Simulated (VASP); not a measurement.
Input:

```
CELL_PARAMETERS angstrom
      1.38300    -4.02650     0.00000
      1.38300     4.02650     0.00000
     -0.11745     0.00000     3.32993
ATOMIC_POSITIONS crystal
  Ga 0.86813 0.15716 0.25983
  Ga 0.13187 0.84284 0.74016
```

Level of theory: PBEsol GGA, VASP's PBE PAW potentials (set 64) (plane waves; VASP 6.6.1). Numerical set-up: 300 eV cut-off, 8×8×7 Γ-centred mesh, Gaussian smearing of 0.10 eV, potentials Ga_d.

At this cut-off the stress carries a Pulay error, which pulls relaxed volumes low. Energy and stress use the plane-wave basis of the starting cell.

### Question
The ions, cell shape and volume are relaxed. What does this cell relax into?

### Answer

```
CELL_PARAMETERS angstrom
      1.34731    -3.91867    -0.05161
      1.34999     3.92094    -0.04203
     -0.22827     0.00194     3.40450
ATOMIC_POSITIONS crystal
  Ga 0.87337 0.14031 0.24926
  Ga 0.12663 0.85969 0.75074
```
Space group P-1 (2), at a tolerance of 0.03 Å. The cell is close to that of β-Ga, a metastable monoclinic phase (C2/c). The small departure from that symmetry may be left over from the displaced start, since the run stops once forces fall below 0.01 eV/Å.

### Question
How do energy and volume change from the first to the last step?

### Answer
The energy (σ→0) changes by -51.8 meV/atom and the volume by -3.2 %, in 22 ionic steps.

The structure comes from a measured Ga entry of the Crystallography Open Database, whose conditions weren't checked. In the starting cell atoms are displaced from their ideal sites. This run relaxes it. Symmetry was kept, so distortions that lower it aren't found. The k-mesh is coarse (spacing up to 0.31 per Å, 2π included), so the numbers may not be converged in it. The run is one of a series of settings (EDIFFG = -0.01, IBRION = 2, ISIF = 3, NSW = 50 against the base run), some of them coarse on purpose.
